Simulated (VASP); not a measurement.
These are PBEsol GGA, VASP's PBE PAW potentials (set 64) (plane waves; VASP) values and carry that method's errors.

Input for VASP

**KPOINTS**
```
Automatic mesh
0
Gamma
8 8 7
0 0 0
```

### INCAR
```
! general
SYSTEM  = ZrSi
PREC    = Accurate
ENCUT   = 300
LREAL   = .FALSE.
LASPH   = .TRUE.

! electronic loop
EDIFF   = 1E-6
NELM    = 100
ALGO    = Normal
LMAXMIX = 4

! smearing
ISMEAR  = 0
SIGMA   = 0.272

! functional
GGA     = PS

! ions
IBRION  = 2
NSW     = 50
ISIF    = 3
EDIFFG  = -0.01

! output
LWAVE   = .FALSE.
LCHARG  = .FALSE.
```

**POSCAR**
```
ZrSi
1
    1.8851240000    -4.9721080000     0.0000000000
    1.8851240000     4.9721080000     0.0000000000
    0.0000000000     0.0000000000     3.7557130000
Zr Si
2 2
Direct
  0.6451500000   0.3548500000   0.2500000000
  0.3548500000   0.6451500000   0.7500000000
  0.9218500000   0.0781500000   0.2500000000
  0.0781500000   0.9218500000   0.7500000000
```

POTCAR, in this order: Zr_sv Si (PBE.64 set). Program: vasp_std.

What will the output report for the number of irreducible k-points (NKPTS), largest plane-wave count, number of space-group operations, FFT grid (NGX, NGY, NGZ)?

```json
{
  "number of irreducible k-points (NKPTS)": "84",
  "largest_plane_wave_count": "845",
  "number_of_space_group_operations": "8",
  "FFT grid (NGX, NGY, NGZ)": "30 × 30 × 24"
}
```

The structure comes from a computed database's ZrSi entry (Cmcm); how it stands against other phases isn't given here. This run relaxes it. Symmetry was kept, so distortions that lower it aren't found. The run is one of a series of settings (EDIFFG = -0.01, IBRION = 2, ISIF = 3, NSW = 50 against the base run), some of them coarse on purpose.
